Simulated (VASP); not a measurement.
OSZICAR of a VASP run on ZnSe (zinc blende):

### OSZICAR
```
       N       E                     dE             d eps       ncg     rms          rms(c)
DAV:   1     0.858811709011E+02    0.85881E+02   -0.88196E+03   754   0.153E+03
DAV:   2    -0.482613168819E+00   -0.86364E+02   -0.82048E+02   834   0.271E+02
DAV:   3    -0.623941037600E+01   -0.57568E+01   -0.57237E+01   909   0.697E+01
DAV:   4    -0.630154380237E+01   -0.62133E-01   -0.62120E-01   829   0.761E+00
DAV:   5    -0.630191049289E+01   -0.36669E-03   -0.36668E-03   924   0.556E-01    0.418E+00
DAV:   6    -0.602096438327E+01    0.28095E+00   -0.70543E-01  1090   0.269E+01    0.321E+00
DAV:   7    -0.600495593440E+01    0.16008E-01   -0.17095E-01   819   0.417E+00    0.137E+00
DAV:   8    -0.600512797686E+01   -0.17204E-03   -0.42506E-03   879   0.637E-01    0.419E-01
DAV:   9    -0.600543862066E+01   -0.31064E-03   -0.10204E-03   842   0.292E-01    0.691E-02
DAV:  10    -0.600552612458E+01   -0.87504E-04   -0.11670E-04   844   0.119E-01    0.163E-02
DAV:  11    -0.600554609891E+01   -0.19974E-04   -0.30677E-05   842   0.654E-02    0.534E-03
DAV:  12    -0.600554752215E+01   -0.14232E-05   -0.30908E-06   869   0.214E-02    0.336E-03
DAV:  13    -0.600554771472E+01   -0.19258E-06   -0.76245E-07   814   0.845E-03    0.795E-04
DAV:  14    -0.600554775440E+01   -0.39674E-07   -0.28427E-08   582   0.252E-03
   1 F= -.60055478E+01 E0= -.60055478E+01  d E =-.300466E-13
```

Question: Which electronic solver shows in the log?

Answer: It is blocked Davidson (ALGO = Normal, or the opening steps of other solvers). The INCAR had ALGO = Normal.

Question: Can the final energy be trusted as converged?

Answer: The run converged. It stopped with EDIFF = 1E-7, NELM = 100 (PBE GGA, plane waves, VASP's PBE PAW potentials (set 64)).

The compound is ZnSe in the zinc blende structure. This cell is one point of a volume scan, at 1.06 of the reference volume.
